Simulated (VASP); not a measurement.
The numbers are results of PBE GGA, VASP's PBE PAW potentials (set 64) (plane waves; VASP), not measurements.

A VASP calculation is set up with these files.

### POSCAR
```
Se
1
    5.5488882433     3.2036530815     1.8162301255
   -5.5488894577     3.2036509782     1.8162301255
    0.0000012144    -6.4073051648     1.8162303780
Se
6
Direct
  0.8588268494   0.7318255606   0.1109296744
  0.1411731506   0.2681744394   0.8890703256
  0.1109296745   0.8588268495   0.7318255608
  0.8890703255   0.1411731505   0.2681744392
  0.7318255607   0.1109296744   0.8588268494
  0.2681744393   0.8890703256   0.1411731506
```

**KPOINTS**
```
Regular mesh
0
G
  4 4 4
```

### INCAR
```
ENCUT=400
NELM=100
ISMEAR=0
LASPH=.TRUE.
LWAVE=.TRUE.
SYSTEM=Se
SIGMA=0.05   ! width (eV)
GGA=PE   ! PBE
LMAXMIX=4   ! l cut-off of mixed one-centre charges
PREC=Accurate
LREAL=.FALSE.
EDIFF=1E-6
ALGO=Normal
LCHARG=.FALSE.
```

POTCAR, in this order: Se (PBE.64 set). Program: vasp_std.

The resulting files:

OSZICAR:
```
       N       E                     dE             d eps       ncg     rms          rms(c)
DAV:   1     0.198441533615E+03    0.19844E+03   -0.12411E+04   616   0.108E+03
DAV:   2    -0.343188525318E+01   -0.20187E+03   -0.19838E+03   886   0.204E+02
DAV:   3    -0.207708269496E+02   -0.17339E+02   -0.17270E+02   718   0.671E+01
DAV:   4    -0.211132820725E+02   -0.34246E+00   -0.34105E+00   898   0.974E+00
DAV:   5    -0.211188832090E+02   -0.56011E-02   -0.55976E-02   740   0.122E+00    0.912E+00
DAV:   6    -0.209581582120E+02    0.16072E+00   -0.10451E-01   786   0.183E+00    0.559E+00
DAV:   7    -0.208964642764E+02    0.61694E-01   -0.22241E-01   802   0.258E+00    0.304E-01
DAV:   8    -0.208962873470E+02    0.17693E-03   -0.19569E-02   772   0.810E-01    0.130E-01
DAV:   9    -0.208966358461E+02   -0.34850E-03   -0.82050E-04   778   0.159E-01    0.457E-02
DAV:  10    -0.208967615665E+02   -0.12572E-03   -0.13630E-04   786   0.690E-02    0.130E-02
DAV:  11    -0.208967791101E+02   -0.17544E-04   -0.22179E-05   740   0.259E-02    0.736E-03
DAV:  12    -0.208967813499E+02   -0.22398E-05   -0.43431E-06   724   0.118E-02    0.166E-03
DAV:  13    -0.208967816836E+02   -0.33369E-06   -0.55601E-07   512   0.432E-03
   1 F= -.20896782E+02 E0= -.20896782E+02  d E =-.857783E-12
```

File OUTCAR:
```
------------------------ aborting loop because EDIFF is reached ----------------------------------------
  FORCE on cell =-STRESS in cart. coord.  units (eV):
  Direction    XX          YY          ZZ          XY          YZ          ZX
  --------------------------------------------------------------------------------------
  Total       -0.0746650     -0.0746650      0.0711412     -0.0000003     -0.0000000     -0.0000000
  in kB       -0.6175247     -0.6175246      0.5883804     -0.0000022     -0.0000001     -0.0000000
  external PRESSURE =      -0.2155563 kB  Pullay stress =       0.0000000 kB
  volume of cell :      193.72
      direct lattice vectors                 reciprocal lattice vectors
     5.548888243  3.203653082  1.816230125     0.090108121  0.052023976  0.183530343
    -5.548889458  3.203650978  1.816230125    -0.090108140  0.052023942  0.183530343
     0.000001214 -6.407305165  1.816230378     0.000000020 -0.104047904  0.183530311
 POSITION                                       TOTAL-FORCE (eV/Angst)
 -----------------------------------------------------------------------------------
      0.70472      4.38514      3.09046         0.008191      0.002581     -0.003219
     -0.70472     -4.38514      2.35823        -0.008191     -0.002581      0.003219
     -4.15000     -1.58227      3.09046        -0.006331      0.005804     -0.003219
      4.15000      1.58227      2.35823         0.006331     -0.005804      0.003219
      3.44528     -2.80287      3.09046        -0.001861     -0.008384     -0.003219
     -3.44528      2.80287      2.35823         0.001861      0.008384      0.003219
 -----------------------------------------------------------------------------------
    total drift:                                0.000000      0.000000     -0.000000
  FREE ENERGIE OF THE ION-ELECTRON SYSTEM (eV)
  ---------------------------------------------------
  free  energy   TOTEN  =       -20.8967816836 eV

  energy  without entropy=      -20.8967816836  energy(sigma->0) =      -20.89678168
```
(Selected blocks of OUTCAR.)

The structure comes from a computed database's Se entry (R-3); how it stands against other phases isn't given here. It was relaxed first, which changed the volume by +8 %.
